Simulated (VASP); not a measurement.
# Hg₇Se₈: saddle point by the improved dimer method

Hg₇Se₈, defect, 15 atoms in the cell. PBE, improved dimer method; PAW potentials Hg, Se (PBE set).

Path: a Hg atom hops into a neighbouring Hg vacancy; Atoms free in the vibrations (from 0): 0, 9, 11, 12, 13.

## Input

INCAR.step1:
```
PREC = Accurate
ENCUT = 250
EDIFF = 1E-7
ISMEAR = 0
SIGMA = 0.05
LREAL = F
LASPH = T
NELM = 100
ALGO = Normal
LWAVE = F
LCHARG = F
ISYM = 0
KPAR = 4
IBRION = 2
NSW = 100
ISIF = 2
EDIFFG = -0.005
POTIM = 0.5
```

INCAR.step2, as INCAR.step1 but for:
```
- EDIFF = 1E-7
- EDIFFG = -0.005
+ EDIFF = 1E-6
+ EDIFFG = -0.02
```

INCAR.step3, as INCAR.step2 but for:
```
- IBRION = 2
- NSW = 100
- ISIF = 2
- POTIM = 0.5
+ IBRION = 44
+ NSW = 300
```

INCAR.step4:
```
PREC = Accurate
ENCUT = 250
EDIFF = 1E-7
ISMEAR = 0
SIGMA = 0.05
LREAL = F
LASPH = T
NELM = 100
ALGO = Normal
LWAVE = F
LCHARG = F
ISYM = 0
KPAR = 4
IBRION = 5
NFREE = 2
POTIM = 0.015
NSW = 1
```

KPOINTS:
```
k-points
0
Gamma
  2 2 2
```

POSCAR.step1:
```
Hg7Se8
1.0
    0.0000000000      6.0780000000      6.0780000000
    6.0780000000      0.0000000000      6.0780000000
    6.0780000000      6.0780000000      0.0000000000
Hg Se
7 8
Direct
    0.0000000000      0.0000000000      0.5000000000
    0.0000000000      0.5000000000      0.0000000000
    0.0000000000      0.5000000000      0.5000000000
    0.5000000000      0.0000000000      0.0000000000
    0.5000000000      0.0000000000      0.5000000000
    0.5000000000      0.5000000000      0.0000000000
    0.5000000000      0.5000000000      0.5000000000
    0.3750000000      0.3750000000      0.3750000000
    0.3750000000      0.3750000000      0.8750000000
    0.3750000000      0.8750000000      0.3750000000
    0.3750000000      0.8750000000      0.8750000000
    0.8750000000      0.3750000000      0.3750000000
    0.8750000000      0.3750000000      0.8750000000
    0.8750000000      0.8750000000      0.3750000000
    0.8750000000      0.8750000000      0.8750000000
```

POSCAR.step2:
```
Hg7Se8
1.0
    0.0000000000      6.0780000000      6.0780000000
    6.0780000000      0.0000000000      6.0780000000
    6.0780000000      6.0780000000      0.0000000000
Hg Se
7 8
Direct
    0.0000000000      0.0000000000      0.0000000000
    0.0000000000      0.5000000000      0.0000000000
    0.0000000000      0.5000000000      0.5000000000
    0.5000000000      0.0000000000      0.0000000000
    0.5000000000      0.0000000000      0.5000000000
    0.5000000000      0.5000000000      0.0000000000
    0.5000000000      0.5000000000      0.5000000000
    0.3750000000      0.3750000000      0.3750000000
    0.3750000000      0.3750000000      0.8750000000
    0.3750000000      0.8750000000      0.3750000000
    0.3750000000      0.8750000000      0.8750000000
    0.8750000000      0.3750000000      0.3750000000
    0.8750000000      0.3750000000      0.8750000000
    0.8750000000      0.8750000000      0.3750000000
    0.8750000000      0.8750000000      0.8750000000
```

POSCAR.step3:
```
Hg7Se8                                  
1.0
    0.0000000000      6.0780000000      6.0780000000
    6.0780000000      0.0000000000      6.0780000000
    6.0780000000      6.0780000000      0.0000000000
Hg Se
7 8
Direct
    1.0192990024      1.0354372487      0.2386144945
    0.9804400060      0.5202839476      1.0158746550
    0.9869263458      0.5031436313      0.5167383988
    0.5151699670      0.9851242539      1.0236079463
    0.5051386306      0.9843308817      0.5191812121
    0.5099965374      0.5068823698      1.0086403666
    0.5075541806      0.5111376482      0.5083001695
    0.3710704102      0.3738470609      0.3978003480
    0.3790820036      0.3766910115      0.8892201451
    0.3612492998      0.8835461893      0.3978412196
    0.3626545894      0.8822601651      0.8878715250
    0.8822384445      0.3614355645      0.4003230841
    0.8865408233      0.3522848880      0.8899102992
    0.8447030810      0.8383054369      0.4242406777
    0.8879734854      0.8900803205      0.8734500238

   -0.6589597373     -0.6589596308     -0.0026830560
    0.1028253471      0.1001390746      0.0000024538
   -0.0059964551     -0.0086940289      0.0000055833
    0.1001397207      0.1028186511     -0.0000037804
   -0.0086872470     -0.0059987104     -0.0000009744
    0.0470753499      0.0470584142     -0.0530652841
    0.0470756020      0.0470674382      0.0557593913
    0.0563616680      0.0563657578     -0.0001079083
    0.0377697946      0.0377734411     -0.0001110755
    0.0812060308      0.0129252403     -0.0433328693
    0.0142686652      0.0798724068      0.0422006203
    0.0129213722      0.0812098679     -0.0433320044
    0.0798637198      0.0142770712      0.0421982741
    0.1233046908      0.1233091941      0.0012346191
   -0.0291685217     -0.0291641872      0.0012360105
```

POSCAR.step4:
```
Hg7Se8
1.0
    0.0000000000      6.0780000000      6.0780000000
    6.0780000000      0.0000000000      6.0780000000
    6.0780000000      6.0780000000      0.0000000000
Hg Se
7 8
Selective dynamics
Direct
    0.0298781982      0.0323336875      0.2370947665  T T T
    0.9852552457      0.5639172801      0.9904809079  F F F
    0.9995308375      0.4425787153      0.5446611427  F F F
    0.5617240881      0.9853528221      0.9922081811  F F F
    0.4425851206      0.9972561006      0.5474903827  F F F
    0.5125745274      0.5109901111      0.0049722398  F F F
    0.5107785986      0.5119633105      0.5043222519  F F F
    0.3728938760      0.3708302705      0.3943212191  F F F
    0.3825359442      0.3833356195      0.8833469202  F F F
    0.3436606684      0.8903079534      0.3696110040  T T T
    0.3425578900      0.8890826921      0.9309010886  F F F
    0.8894645004      0.3454086479      0.3682099773  T T T
    0.8906386913      0.3434349131      0.9289074697  T T T
    0.8162011399      0.8156773940      0.4514935333  T T T
    0.9197574806      0.9223211001      0.8435934805  F F F
```

POSCAR.step5:
```
Hg7Se8
1.0
    0.0000000000      6.0780000000      6.0780000000
    6.0780000000      0.0000000000      6.0780000000
    6.0780000000      6.0780000000      0.0000000000
Hg Se
7 8
Selective dynamics
Direct
    0.9812076466      0.9812086871      0.5187952695  T T T
    0.9812067287      0.5187925276      0.9812076697  F F F
    0.9812092487      0.5187872615      0.5187951930  F F F
    0.5187950272      0.9812078649      0.9812077364  F F F
    0.5187905271      0.9812096682      0.5187920038  F F F
    0.5187952095      0.5187887509      0.9812089492  F F F
    0.5000007488      0.4999978425      0.4999992807  F F F
    0.3733726462      0.3733724528      0.3733736314  F F F
    0.3733736358      0.3733736537      0.8798803920  F F F
    0.3733730114      0.8798817578      0.3733737915  T T T
    0.3351622645      0.8882799438      0.8882772254  F F F
    0.8798802281      0.3733734795      0.3733742355  T T T
    0.8882772611      0.3351665588      0.8882764127  T T T
    0.8882781455      0.8882799839      0.3351614611  T T T
    0.8882776708      0.8882795670      0.8882767480  F F F
```

Commands (each step's output is kept before the next begins):
```
cat potpaw_PBE.64/Hg/POTCAR potpaw_PBE.64/Se/POTCAR > POTCAR
cp INCAR.step1 INCAR
cp POSCAR.step1 POSCAR
mpirun -np 4 vasp_std > vasp.out
cp INCAR.step2 INCAR
cp POSCAR.step2 POSCAR
mpirun -np 4 vasp_std > vasp.out
# the block under the positions in POSCAR is the starting axis: the straight line between the two relaxed ends
cp INCAR.step3 INCAR
cp POSCAR.step3 POSCAR
mpirun -np 4 vasp_std > vasp.out
# POSCAR: the saddle point
cp INCAR.step4 INCAR
cp POSCAR.step4 POSCAR
mpirun -np 4 vasp_std > vasp.out
# POSCAR: the relaxed minimum
cp POSCAR.step5 POSCAR
mpirun -np 4 vasp_std > vasp.out
```

## Result

- Barrier (eV): 0.789
- Barrier with zero-point energies (eV): 0.782
- Imaginary frequency (cm⁻¹): 49
- Imaginary modes at the saddle: 1
- Attempt frequency (THz): 4.2
- Force evaluations of the dimer: 104
- Largest force left (eV/Å): 0.0108
- Ionic steps, all stages: 186
- Electronic steps, all stages: 1229

Vibrations (cm⁻¹; a negative value is imaginary):

| Mode | Minimum | Saddle |
|---|---|---|
| 1 | 156 | 168 |
| 2 | 146 | 163 |
| 3 | 143 | 140 |
| 4 | 142 | 139 |
| 5 | 136 | 132 |
| 6 | 130 | 130 |
| 7 | 128 | 123 |
| 8 | 119 | 114 |
| 9 | 116 | 108 |
| 10 | 106 | 99 |
| 11 | 104 | 96 |
| 12 | 100 | 54 |
| 13 | 65 | 47 |
| 14 | 41 | 29 |
| 15 | 32 | -49 |

Harmonic rate, classical:

| Temperature (K) | Jumps per second |
|---|---|
| 300 | 0.23 |
| 600 | 9.7e+05 |
| 900 | 1.6e+08 |

The cell is HgSe (16 atoms) with one Hg atom missing.

Limits: the run has no spin polarisation, which an open-shell defect would need; the cell holds 15 atoms, so the vacancy or interstitial meets its own images and the barrier isn't that of a lone defect; the attempt frequency counts five atoms alone, the hopping one and four around it, while all others are held.

VASP 6.6.1 took 2333 s on 4 cores (AMD EPYC 9R45 (Zen 5)), a shared host.
